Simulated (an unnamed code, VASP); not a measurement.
# BeAl3TeAs3 in two plane-wave programs, part 2 of 2

Aim: how closely do two programs agree when they are given the same cell, functional and k mesh? The cell is generated by rule, not measured, and may not be a known phase. The cell is taken from a series of runs on this material, whose earlier steps may have relaxed, scaled, displaced or heated it; both programs get it as it stands.

VASP 6.6.1 and the unnamed code.

So far: The starting structure; the unnamed code: relaxation of cell and atoms, LDA.

**3. VASP: relaxation of cell and atoms, LDA**

Level of this step: LDA; plane waves and PAW (Al, As, Be, Te); invented cell (VASP).

The same cell, functional (in two slightly different forms) and mesh now go to VASP, with its own data sets.

Lines of VASP's logs that name or quote its potential files are left out.

Contents of INCAR:

```
SYSTEM = BeAl3TeAs3
PREC = Accurate
ENCUT = 600
EDIFF = 1E-07
NELM = 120
ISMEAR = 0
SIGMA = 0.01
LREAL = .FALSE.
ALGO = Normal
GGA = CA
NBANDS = 24
LORBIT = 11
LWAVE = .FALSE.
LCHARG = .FALSE.
ISIF = 3
IBRION = 2
NSW = 80
EDIFFG = -0.005
LASPH = .TRUE.
GGA_COMPAT = .FALSE.
NELMIN = 4
EFERMI = MIDGAP
KPAR = 2
```

Contents of POSCAR:

```
BeAl3TeAs3
1.0
    2.8123100000      2.8123100000      0.0000000000
   -2.7987830000      2.7987830000      0.0000000000
    0.0000000000      0.0000000000     11.2562310000
Al As Be Te
3 3 1 1
Direct
    0.0000000000      0.0000000000      0.0075715397
    0.5000000000      0.4999998214      0.2583626793
    0.0000000000      0.0000000000      0.5087432907
    0.5000000000      0.0000000000      0.1294164095
    0.0000000000      0.4999998214      0.3802446840
    0.5000000000      0.0000000000      0.6332391366
    0.5000000000      0.4999998214      0.7260605259
    0.0000000000      0.4999998214      0.8563619563
```

Contents of KPOINTS:

```
Automatic mesh
0
Gamma
8 8 2
0 0 0
```

Potentials, in the order of the species: Al, As, Be and Te (LDA family, release 64).

Run with:

```console
> mpirun -np 2 vasp_std
```

Numbers of over 12 decimals in the logs are rounded to 6 here.

Log:

```text
[banner, memory and clock lines left out]
running    2 mpi-ranks, on    1 nodes
 distrk:  each k-point on    1 cores,    2 groups
 distr:  one band on    1 cores,    1 groups

 POSCAR found type information on POSCAR AlAsBeTe
 POSCAR found :  4 types and       8 ions
 LDA part: xc-table for (Slater(with rela. corr.)+CA(PZ))
 , standard interpolation
 POSCAR, INCAR and KPOINTS ok, starting setup
 FFT: planning ... GRIDC
 FFT: planning ... GRID_SOFT
 FFT: planning ... GRID
 WAVECAR not read
 entering main loop
       N       E                     dE             d eps       ncg     rms          rms(c)
DAV:   1     0.111629414083E+03    0.11163E+03   -0.12667E+04  2400   0.120E+03
DAV:   2    -0.311666321904E+02   -0.14280E+03   -0.13426E+03  3264   0.167E+02
DAV:   3    -0.410883068217E+02   -0.99217E+01   -0.98396E+01  3152   0.455E+01
DAV:   4    -0.412700380396E+02   -0.18173E+00   -0.18160E+00  3008   0.706E+00
DAV:   5    -0.412740113094E+02   -0.39733E-02   -0.39726E-02  3168   0.106E+00    0.748E+00
DAV:   6    -0.401532758983E+02    0.11207E+01   -0.12332E+00  2984   0.541E+00    0.485E+00
DAV:   7    -0.399051724570E+02    0.24810E+00   -0.13968E+00  3120   0.521E+00    0.142E+00
DAV:   8    -0.398971126364E+02    0.80598E-02   -0.21997E-01  2736   0.226E+00    0.991E-01
DAV:   9    -0.398966792504E+02    0.43339E-03   -0.89013E-03  2968   0.480E-01    0.701E-01
DAV:  10    -0.398954156433E+02    0.12636E-02   -0.32685E-03  2912   0.236E-01    0.105E-01
DAV:  11    -0.398953977155E+02    0.17928E-04   -0.49579E-04  3000   0.109E-01    0.124E-01
DAV:  12    -0.398953859932E+02    0.11722E-04   -0.66715E-05  3008   0.361E-02    0.391E-02
DAV:  13    -0.398953886337E+02   -0.26406E-05   -0.21061E-05  3128   0.226E-02    0.188E-02
DAV:  14    -0.398953887943E+02   -0.16050E-06   -0.19469E-06  3008   0.672E-03    0.147E-02
DAV:  15    -0.398953887132E+02    0.81075E-07   -0.19034E-07  2176   0.218E-03
   1 F= -.39895389E+02 E0= -.39895389E+02  d E =-.398954E+02
[...]
2 F= -.39896042E+02 E0= -.39896042E+02  d E =-.653636E-03
[...]
3 F= -.39896212E+02 E0= -.39896212E+02  d E =-.823324E-03
 curvature:  -0.35 expect dE=-0.111E-04 dE for cont linesearch -0.373E-11
 trial: gam= 0.01325 g(F)=  0.203E-05 g(S)=  0.302E-04 ort = 0.162E-06 (trialstep = 0.937E+00)
 search vector abs. value=  0.327E-04
 bond charge predicted
       N       E                     dE             d eps       ncg     rms          rms(c)
DAV:   1    -0.398962399900E+02   -0.27954E-04   -0.36740E-04  2768   0.814E-02    0.941E-03
DAV:   2    -0.398962380047E+02    0.19853E-05   -0.11350E-05  2848   0.162E-02    0.524E-03
DAV:   3    -0.398962367073E+02    0.12973E-05   -0.23347E-06  3048   0.679E-03    0.110E-03
DAV:   4    -0.398962367126E+02   -0.52225E-08   -0.27689E-07  2472   0.228E-03
   4 F= -.39896237E+02 E0= -.39896237E+02  d E =-.246756E-04
 trial-energy change:   -0.000025  1 .order   -0.000025   -0.000030   -0.000019
 step:   2.5434(harm=  2.5434)  dis= 0.00035  next Energy=   -39.896253 (dE=-0.410E-04)
 reached required accuracy - stopping structural energy minimisation
```

From OUTCAR (step 3):

```text
ion  position               nearest neighbor table
   1  0.000  0.000  0.008-   4 2.42   4 2.42   8 2.61   8 2.61
   2  0.500  0.500  0.258-   5 2.42   5 2.42   4 2.45   4 2.45
   3  0.000  0.000  0.509-   6 2.43   6 2.43   5 2.45   5 2.45
   4  0.500  0.000  0.129-   1 2.42   1 2.42   2 2.45   2 2.45
   5  0.000  0.500  0.380-   2 2.42   2 2.42   3 2.45   3 2.45
   6  0.500  0.000  0.633-   7 2.24   7 2.24   3 2.43   3 2.43
   7  0.500  0.500  0.726-   6 2.24   6 2.24   8 2.47   8 2.47
   8  0.000  0.500  0.856-   7 2.47   7 2.47   1 2.61   1 2.61

  LATTYP: Found a simple orthorhombic cell.
 ALAT       =     3.9580768767
 B/A-ratio  =     1.0048331721
 C/A-ratio  =     2.8438636617

 Subroutine GETGRP returns: Found  4 space group operations
 (whereof  4 operations were pure point group operations)

The static configuration has the point symmetry C_2v.

 Found     50 irreducible k-points:

   k-points           NKPTS =     50   k-points in BZ     NKDIM =     50   number of bands    NBANDS=     24

   dimension x,y,z NGX =    32 NGY =   32 NGZ =   90
   dimension x,y,z NGXF=    64 NGYF=   64 NGZF=  180

   ENCUT  =  600.0 eV  44.10 Ry    6.64 a.u.   7.94  7.91 22.48*2*pi/ulx,y,z

   NELECT =      32.0000    total number of electrons

 k-points in reciprocal lattice and weights: Automatic mesh
   0.00000000  0.00000000  0.00000000       0.008
   0.12500000  0.00000000  0.00000000       0.016
   0.25000000  0.00000000  0.00000000       0.016
   0.37500000  0.00000000  0.00000000       0.016
   0.50000000  0.00000000  0.00000000       0.008
   0.00000000  0.12500000  0.00000000       0.016
   0.12500000  0.12500000  0.00000000       0.031
   0.25000000  0.12500000  0.00000000       0.031
   0.37500000  0.12500000  0.00000000       0.031
[...]
0.37500000  0.50000000  0.50000000       0.016
   0.50000000  0.50000000  0.50000000       0.008

 average (electrostatic) potential at core
       1 -74.4760       2 -74.0189       3 -73.5959       4 -52.8874       5 -52.4624
       6 -52.0629       7 -32.4470       8 -90.6355

 E-fermi :   4.8375

 k-point     1 :       0.0000    0.0000    0.0000
  band No.  band energies     occupation
    ...
     12       2.9124      2.00000
     13       2.9967      2.00000
     14       4.2744      2.00000
     15       4.3311      2.00000
     16       4.3541      2.00000
     17       5.5708      0.00000
     18       6.2652      0.00000
     19       6.5848      0.00000
     20       6.6727      0.00000
     21       6.8977      0.00000
    ...

 k-point     2 :       0.1250    0.0000    0.0000
  band No.  band energies     occupation
    ...
     12       2.7272      2.00000
     13       3.0591      2.00000
     14       3.3778      2.00000
     15       4.1063      2.00000
     16       4.2372      2.00000
     17       5.9952      0.00000
     18       6.9147      0.00000
     19       7.0819      0.00000
     20       7.1954      0.00000
     21       7.4799      0.00000
    ...

 k-point     3 :       0.2500    0.0000    0.0000
  band No.  band energies     occupation
    ...
     12       2.8936      2.00000
     13       2.9182      2.00000
     14       3.2187      2.00000
     15       3.5545      2.00000
     16       4.0948      2.00000
     17       6.4296      0.00000
     18       7.2306      0.00000
     19       7.4523      0.00000
     20       8.0678      0.00000
     21       8.2419      0.00000
    ...

  Total       -0.0220239     -0.0220239      0.0325339     -0.0003947      0.0000000      0.0000000
  in kB       -0.1982617     -0.1982617      0.2928738     -0.0035527      0.0000000      0.0000000
  external PRESSURE =      -0.0345499 kB  Pullay stress =       0.0000000 kB

  energy-cutoff  :      600.00
  volume of cell :      177.98
      direct lattice vectors                 reciprocal lattice vectors
     2.815757005  2.815757005  0.000000000     0.177572141  0.177572141  0.000000000
    -2.801689935  2.801689935  0.000000000    -0.178463717  0.178463717  0.000000000
     0.000000000  0.000000000 11.280301970     0.000000000  0.000000000  0.088650109

 POSITION                                       TOTAL-FORCE (eV/Angst)
 -----------------------------------------------------------------------------------
      0.00000      0.00000      0.08500         0.000000      0.000000     -0.003034
      0.00703      2.80872      2.91415         0.000000      0.000000     -0.000528
      0.00000      0.00000      5.73866         0.000000      0.000000      0.001304
      1.40788      1.40788      1.46005         0.000000      0.000000     -0.001503
     -1.40084      1.40084      4.28953         0.000000      0.000000      0.000862
      1.40788      1.40788      7.14368         0.000000      0.000000      0.001080
      0.00703      2.80872      8.19047         0.000000      0.000000      0.001153
     -1.40084      1.40084      9.65951         0.000000      0.000000      0.000666
 -----------------------------------------------------------------------------------
    total drift:                               -0.000267      0.000267      0.000157

  FREE ENERGIE OF THE ION-ELECTRON SYSTEM (eV)
  ---------------------------------------------------
  free  energy   TOTEN  =       -39.8962367126 eV

  energy  without entropy=      -39.8962367126  energy(sigma->0) =      -39.89623671

 reached required accuracy - stopping structural energy minimisation

 total charge
# of ion       s       p       d       tot
------------------------------------------
    1        0.416   0.374   0.000   0.791
    2        0.413   0.379   0.000   0.793
    3        0.414   0.377   0.000   0.791
    4        1.204   1.697   0.025   2.926
    5        1.203   1.701   0.025   2.929
    6        1.196   1.691   0.025   2.912
    7        0.382   0.574   0.000   0.956
    8        1.353   2.131   0.039   3.523
--------------------------------------------------
tot          6.582   8.925   0.114  15.621

[... 3 further parts left out ...]
```

CONTCAR:

```
BeAl3TeAs3
   1.00000000000000
     2.8157570050582348    2.8157570050582348    0.0000000000000000
    -2.8016899348849891    2.8016899348849891    0.0000000000000000
     0.0000000000000000    0.0000000000000000   11.2803019699245297
  Al              As              Be              Te
     3     3     1     1
Direct
     0.0000000000000000    0.0000000000000000    0.0075352800079897
     0.5000000000000000    0.4999998214000030    0.2583398581074033
     0.0000000000000000    0.0000000000000000    0.5087330063918359
     0.5000000000000000    0.0000000000000000    0.1294338516366847
     0.0000000000000000    0.4999998214000030    0.3802671621586288
     0.5000000000000000    0.0000000000000000    0.6332881496308727
     0.5000000000000000    0.4999998214000030    0.7260864083073283
     0.0000000000000000    0.4999998214000030    0.8563165057592536
```

The run keeps the 4 symmetry operations of its start, so it cannot find a distortion of lower symmetry.

**4. Comparison**

Known differences besides the potentials themselves: the two LDA forms differ slightly; fixed occupations in the unnamed code, narrow Gaussian smearing in VASP; the data sets hold 72 valence electrons in the unnamed code (on its default PAW (the set named soft_2) files) and 32 in VASP; the cutoff is 420 eV in the unnamed code and 600 eV in VASP; VASP's log shows a relativistic correction to its local exchange, the unnamed code's none; the unnamed code adds a Pulay correction to the stress that steers its cell, VASP none. Total energies have different zeros and are not compared.

The two programs side by side:

```tsv
quantity	unnamed code	VASP	difference
volume (Å³)	177.17	177.98	-0.45 %
edge a after relaxation, in the typed setting (Å)	3.975	3.982	-0.19 %
edge b after relaxation, in the typed setting (Å)	3.955	3.962	-0.17 %
edge c after relaxation, in the typed setting (Å)	11.270	11.280	-0.09 %
```

**5. What came out**

```
difference in volume (relaxation of cell and atoms, LDA) : -0.45 %
```

The difference in volume is -0.45 % (relaxation of cell and atoms, LDA), within the 1.2 % picked in this series as the mark of a large difference, as far as the stopping tolerances let one tell. The data sets hold unlike numbers of valence electrons (72 in the unnamed code and 32 in VASP), so part of the differences may come from the potentials. 1 further pair of this series is not shown here. Such differences can come from data sets, numerical settings and the points named under the comparisons, not from the functional's error against experiment.

[Lines on the potential files, build, host, timing and source positions are cut from VASP's logs without a mark.]

[Logs are printed without paths, hosts, clocks, repeated set-up lines and the standing remarks that a program may print on its own settings, such as how far it seeks lower states.]

[Hosts, paths, dates, database ids (printed as entryN), source tags and the programs' standing remarks are cut or masked in the printed files.]

[VASP runs that did not converge can be left out without a line of their own.]
